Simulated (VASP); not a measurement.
Level of theory: PBE GGA, VASP's PBE PAW potentials (set 64) (plane waves; VASP).

A VASP calculation is set up with these files.

KPOINTS:
```
k-points along high-symmetry lines
15
Line-mode
Reciprocal
  0.000000   0.000000   0.000000 ! GAMMA
  0.500000   0.000000   0.500000 ! X

  0.500000   0.000000   0.500000 ! X
  0.625000   0.250000   0.625000 ! U

  0.375000   0.375000   0.750000 ! K
  0.000000   0.000000   0.000000 ! GAMMA

  0.000000   0.000000   0.000000 ! GAMMA
  0.500000   0.500000   0.500000 ! L

  0.500000   0.500000   0.500000 ! L
  0.500000   0.250000   0.750000 ! W

  0.500000   0.250000   0.750000 ! W
  0.500000   0.000000   0.500000 ! X
```

File POSCAR:
```
Be2C
1
    0.0000000000     2.1645254480     2.1645254480
    2.1645254480     0.0000000000     2.1645254480
    2.1645254480     2.1645254480     0.0000000000
Be C
2 1
Direct
  0.2500000000   0.2500000000   0.2500000000
  0.7500000000   0.7500000000   0.7500000000
  0.0000000000   0.0000000000   0.0000000000
```

### INCAR
```
LREAL = F   ! projection in real space or not
LWAVE = F
GGA = PE   ! PBE
ENCUT = 520   ! plane-wave cut-off (eV)
EDIFF = 1E-6
ISMEAR = 0   ! Gaussian
LCHARG = F
LASPH = T
ICHARG = 11   ! fixed density
NELM = 100
ALGO = Normal
SIGMA = 0.05   ! width (eV)
SYSTEM = Be2C
PREC = Accurate
```

POTCAR, in this order: Be C (PBE.64 set). Program: vasp_std. Read from the step before: CHGCAR.

The resulting files:

**OSZICAR**
```
       N       E                     dE             d eps       ncg     rms          rms(c)
DAV:   1     0.420452414855E+01    0.42045E+01   -0.41766E+03  1456   0.914E+02
DAV:   2    -0.152814349071E+02   -0.19486E+02   -0.18459E+02  2336   0.121E+02
DAV:   3    -0.156044499947E+02   -0.32302E+00   -0.29826E+00  1760   0.148E+01
DAV:   4    -0.156059608888E+02   -0.15109E-02   -0.15109E-02  2344   0.998E-01
DAV:   5    -0.156059654176E+02   -0.45288E-05   -0.45288E-05  1800   0.254E-02
DAV:   6    -0.156059654812E+02   -0.63510E-07   -0.63510E-07  2248   0.243E-03
   1 F= -.15605965E+02 E0= -.15605965E+02  d E =-.201171E-15
```

### OUTCAR
```
 val. band max:        7.7307163516   @ k =   0.0000   0.0000   0.0000

 cond. band min:       8.8879790431   @ k =   0.5000   0.0000   0.5000



 k-point     1 :       0.0000    0.0000    0.0000
  band No.  band energies     occupation
      1      -7.3100      2.00000
      2       7.7307      2.00000
      3       7.7307      2.00000
      4       7.7307      2.00000
      5      11.8582      0.00000
      6      11.8582      0.00000
      7      11.8582      0.00000
      8      14.4824      0.00000

 k-point     2 :       0.0357    0.0000    0.0357
  band No.  band energies     occupation
      1      -7.2828      2.00000
      2       7.5810      2.00000
      3       7.5810      2.00000
      4       7.6337      2.00000
      5      11.8769      0.00000
      6      12.0347      0.00000
      7      12.0347      0.00000
      8      14.5411      0.00000

 k-point     3 :       0.0714    0.0000    0.0714
  band No.  band energies     occupation
      1      -7.2014      2.00000
      2       7.1965      2.00000
      3       7.1965      2.00000
      4       7.3594      2.00000
      5      11.9324      0.00000
      6      12.4986      0.00000
      7      12.4986      0.00000
      8      14.6600      0.00000

 k-point     4 :       0.1071    0.0000    0.1071
  band No.  band energies     occupation
      1      -7.0664      2.00000
      2       6.6911      2.00000
      3       6.6911      2.00000
      4       6.9464      2.00000
      5      12.0223      0.00000
      6      13.1336      0.00000
      7      13.1336      0.00000
      8      14.6577      0.00000

 k-point     5 :       0.1429    0.0000    0.1429
  band No.  band energies     occupation
      1      -6.8787      2.00000
      2       6.1453      2.00000
      3       6.1453      2.00000
      4       6.4354      2.00000
      5      12.1429      0.00000
      6      13.8569      0.00000
      7      13.8569      0.00000
      8      14.2953      0.00000
...
```

The density is held fixed in this step, so its total energy and stress have no physical meaning.

The compound is Be2C in the antifluorite structure. It was relaxed first.
